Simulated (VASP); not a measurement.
The input files of a VASP run:

File KPOINTS:
```
Automatic mesh
0
Gamma
10 10 8
0 0 0
```

**POSCAR**
```
FePt
1
    2.7200000000     0.0000000000     0.0000000000
    0.0000000000     2.7200000000     0.0000000000
    0.0000000000     0.0000000000     3.7100000000
Fe Pt
1 1
Direct
  0.0000000000   0.0000000000   0.0000000000
  0.5000000000   0.5000000000   0.5000000000
```

**INCAR**
```
SYSTEM = FePt
PREC = Accurate
ENCUT = 400
EDIFF = 1E-6
NELM = 100
ALGO = Normal
LREAL = .FALSE.
LASPH = .TRUE.
ISMEAR = 1
SIGMA = 0.1
GGA = PE
LMAXMIX = 6
MAGMOM = 0 0 3.0 0 0 0.0
LORBIT = 10
LWAVE = .FALSE.
LCHARG = .FALSE.
ISIF = 2
LSORBIT = .TRUE.
GGA_COMPAT = .FALSE.
```

POTCAR, in this order: Fe Pt (PBE.64 set). Program: vasp_std.

Does this input run properly? What does VASP do?

There is a fault: LSORBIT needs the non-collinear program vasp_ncl. VASP stops with an error: ERROR: Noncollinear calculations require that VASP is compiled without the flag -DNGXhalf and-DNGZhalf. You probably tried to run a noncollinear calculation (LNONCOLLINEAR=T) with the executable vasp_std. Use vasp_ncl instead! ----> I REFUSE TO CONTINUE WITH THIS SICK JOB ... BYE!!! <----

standard output:
```
 POSCAR found type information on POSCAR FePt
 POSCAR found :  2 types and       2 ions
 Reading from existing POTCAR

 -----------------------------------------------------------------------------
|                                                                             |
|     EEEEEEE  RRRRRR   RRRRRR   OOOOOOO  RRRRRR      ###     ###     ###     |
|     E        R     R  R     R  O     O  R     R     ###     ###     ###     |
|     E        R     R  R     R  O     O  R     R     ###     ###     ###     |
|     EEEEE    RRRRRR   RRRRRR   O     O  RRRRRR       #       #       #      |
|     E        R   R    R   R    O     O  R   R                               |
|     E        R    R   R    R   O     O  R    R      ###     ###     ###     |
|     EEEEEEE  R     R  R     R  OOOOOOO  R     R     ###     ###     ###     |
|                                                                             |
|     ERROR: Noncollinear calculations require that VASP is compiled          |
|     without the flag -DNGXhalf and-DNGZhalf.                                |
|     You probably tried to run a noncollinear calculation                    |
|     (LNONCOLLINEAR=T) with the executable vasp_std. Use vasp_ncl            |
|     instead!                                                                |
|                                                                             |
|       ---->  I REFUSE TO CONTINUE WITH THIS SICK JOB ... BYE!!! <----       |
|                                                                             |
 -----------------------------------------------------------------------------
```

To mend it, run vasp_ncl.

The mended run (PBE GGA with spin-orbit coupling, plane waves, VASP's PBE PAW potentials (set 64)) converges, and its OSZICAR ends with
```
   1 F= -.15165369E+02 E0= -.15165403E+02  d E =0.103044E-03  mag=    -0.0000     0.0000     3.3134
```

The compound is FePt in the L1_0 structure. The cell was not relaxed at this level. The mended run is non-collinear and ends ferromagnetic, with the moments along z (the c axis); no other magnetic order is compared here.
